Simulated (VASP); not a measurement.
These are PBEsol GGA, VASP's PBE PAW potentials (set 64) (plane waves; VASP) values at a cut-off of 150 eV, far too low for these potentials, so they don't show what the method gives when converged.

Input for VASP

### INCAR
```
# general
SYSTEM  = ZnAu
PREC    = Accurate
ENCUT   = 150   # plane-wave cut-off (eV)
LREAL   = F
LASPH   = T   # aspherical one-centre terms

# electronic loop
EDIFF   = 1E-6
NELM    = 100
ALGO    = Normal
LMAXMIX = 6   # l cut-off of mixed one-centre charges

# smearing
ISMEAR  = 1
SIGMA   = 0.136   # width (eV)

# functional
GGA     = PS   # PBEsol

# ions
ISIF    = 2   # forces and stress, cell fixed

# output
LWAVE   = F
LCHARG  = F
```

File KPOINTS:
```
Automatic mesh
0
Gamma
2 2 2
0 0 0
```

File POSCAR:
```
ZnAu
1
    3.1500500000     0.0000000000     0.0000000000
    0.0000000000     3.1500500000     0.0000000000
    0.0000000000     0.0000000000     3.1500500000
Zn Au
1 1
Direct
  0.4996480000   0.4845980000   0.4809120000
  0.0003520000   0.0154020000   0.0190880000
```

POTCAR, in this order: Zn Au (PBE.64 set). Program: vasp_std.

What VASP printed:

OSZICAR:
```
       N       E                     dE             d eps       ncg     rms          rms(c)
DAV:   1     0.361696341997E+02    0.36170E+02   -0.58242E+03   280   0.608E+02
DAV:   2    -0.201113848412E+00   -0.36371E+02   -0.35774E+02   289   0.135E+02
DAV:   3    -0.403176616609E+00   -0.20206E+00   -0.20204E+00   282   0.101E+01
DAV:   4    -0.403383280350E+00   -0.20666E-03   -0.20666E-03   282   0.328E-01
DAV:   5    -0.403383848517E+00   -0.56817E-06   -0.56772E-06   273   0.151E-02    0.241E+01
DAV:   6     0.462788030464E+01    0.50313E+01   -0.14585E+01   240   0.580E+01    0.590E+00
DAV:   7     0.474705108652E+01    0.11917E+00   -0.59011E-01   275   0.766E+00    0.180E+00
DAV:   8     0.474259114201E+01   -0.44599E-02   -0.24466E-02   275   0.170E+00    0.485E-01
DAV:   9     0.474233302207E+01   -0.25812E-03   -0.16132E-03   268   0.370E-01    0.126E-01
DAV:  10     0.474243886253E+01    0.10584E-03   -0.34891E-04   289   0.210E-01    0.337E-02
DAV:  11     0.474244360122E+01    0.47387E-05   -0.47060E-05   268   0.747E-02    0.963E-03
DAV:  12     0.474244526915E+01    0.16679E-05   -0.58398E-06   268   0.231E-02    0.234E-03
DAV:  13     0.474244535706E+01    0.87905E-07   -0.21945E-07   162   0.378E-03
   1 F= 0.47424454E+01 E0= 0.47473035E+01  d E =-.145743E-01
```

OUTCAR:
```
------------------------ aborting loop because EDIFF is reached ----------------------------------------
  FORCE on cell =-STRESS in cart. coord.  units (eV):
  Direction    XX          YY          ZZ          XY          YZ          ZX
  --------------------------------------------------------------------------------------
  Total      -88.8558089    -88.8838546    -88.8867927     -0.0016150     -0.1568290     -0.0026148
  in kB    -4554.5352252  -4555.9727822  -4556.1233783     -0.0827791     -8.0386787     -0.1340292
  external PRESSURE =   -4555.5437952 kB  Pullay stress =       0.0000000 kB
  volume of cell :       31.26
      direct lattice vectors                 reciprocal lattice vectors
     3.150050000  0.000000000  0.000000000     0.317455278  0.000000000  0.000000000
     0.000000000  3.150050000  0.000000000     0.000000000  0.317455278  0.000000000
     0.000000000  0.000000000  3.150050000     0.000000000  0.000000000  0.317455278
 POSITION                                       TOTAL-FORCE (eV/Angst)
 -----------------------------------------------------------------------------------
      1.57392      1.52651      1.51490         0.017901      0.852562      1.116652
      0.00111      0.04852      0.06013        -0.017901     -0.852562     -1.116652
 -----------------------------------------------------------------------------------
    total drift:                                0.000478      0.002694     -0.001530
  FREE ENERGIE OF THE ION-ELECTRON SYSTEM (eV)
  ---------------------------------------------------
  free  energy   TOTEN  =         4.7424453571 eV

  energy  without entropy=        4.7570196591  energy(sigma->0) =        4.74730346
```
(Selected blocks of OUTCAR.)

The cut-off is far too low: the positive total energy and the huge negative pressure (about -456 GPa) are artefacts of the small basis, not properties of ZnAu, and the forces aren't reliable either. The Pulay error in the stress would pull relaxed volumes low.

The structure comes from a computed database's ZnAu entry; how it stands against other phases isn't given here. The cell was not relaxed at this level, atoms are displaced from their ideal sites. The k-mesh is coarse (spacing up to 1.00 per Å, 2π included), so the numbers may not be converged in it. The run is one of a series of settings (ENCUT = 150, KPOINTS 2×2×2 Γ-centred mesh against the base run), some of them coarse on purpose. The electron count is odd and the run is not spin-polarised, which forces a metal.
